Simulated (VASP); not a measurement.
Level of theory: PBE GGA, VASP's PBE PAW potentials (set 64) (plane waves; VASP).

The input files of a VASP run:

File KPOINTS:
```
Automatic mesh
0
Gamma
11 11 3
0 0 0
```

### INCAR
```
! general
SYSTEM = BeO
PREC   = Accurate
ENCUT  = 400
LREAL  = .FALSE.   ! projection in real space or not
LASPH  = .TRUE.   ! aspherical one-centre terms

! electronic loop
EDIFF  = 1E-6   ! SCF stop (eV)
NELM   = 100   ! most electronic steps
ALGO   = Normal

! smearing
ISMEAR = -1   ! Fermi-Dirac
SIGMA  = 0.02

! functional
GGA    = PE   ! PBE

! ions
ISIF   = 2

! output
LWAVE  = .FALSE.
LCHARG = .FALSE.
```

### POSCAR
```
BeO
1
    2.6942800000     0.0000000000     0.0000000000
   -1.3471400000     2.3333150000     0.0000000000
    0.0000000000     0.0000000000     8.7520400000
Be O
4 4
Direct
  0.3333330000   0.6666670000   0.0000800000
  0.3333330000   0.6666670000   0.5000800000
  0.6666670000   0.3333330000   0.2500800000
  0.6666670000   0.3333330000   0.7500800000
  0.3333330000   0.6666670000   0.1886700000
  0.3333330000   0.6666670000   0.6886700000
  0.6666670000   0.3333330000   0.4386700000
  0.6666670000   0.3333330000   0.9386700000
```

POTCAR, in this order: Be O (PBE.64 set). Program: vasp_std.

At this cut-off the stress carries a Pulay error, which pulls relaxed volumes low.

**Question.** Predict the energy per atom (σ→0), pressure.

**Answer.** 
```
Property                       Result
---------------------  --------------
energy per atom (σ→0)  -7.126 eV/atom
pressure                    -1.90 GPa
```

### OSZICAR
```
...
DAV:   7    -0.569989551982E+02    0.40496E-01   -0.28345E-01  1639   0.397E+00    0.268E+00
DAV:   8    -0.570104246848E+02   -0.11469E-01   -0.78723E-02  1549   0.313E+00    0.278E-01
DAV:   9    -0.570096509668E+02    0.77372E-03   -0.32666E-03  1654   0.425E-01    0.105E-01
DAV:  10    -0.570103795068E+02   -0.72854E-03   -0.24207E-03  1624   0.322E-01    0.750E-02
DAV:  11    -0.570102857118E+02    0.93795E-04   -0.49534E-04  1634   0.150E-01    0.591E-03
DAV:  12    -0.570102843368E+02    0.13750E-05   -0.76788E-06  1629   0.234E-02    0.411E-03
DAV:  13    -0.570102843597E+02   -0.22878E-07   -0.41697E-06  1639   0.142E-02
   1 F= -.57010284E+02 E0= -.57010284E+02  d E =-.144437E-10
```

The structure comes from a computed database's BeO entry; how it stands against other phases isn't given here. The cell was not relaxed at this level. The run is one of a series of settings (here a 1×1×2 supercell of the wurtzite cell, with the base run's 11×11×6 mesh divided to match, 11×11×3), some of them coarse on purpose.
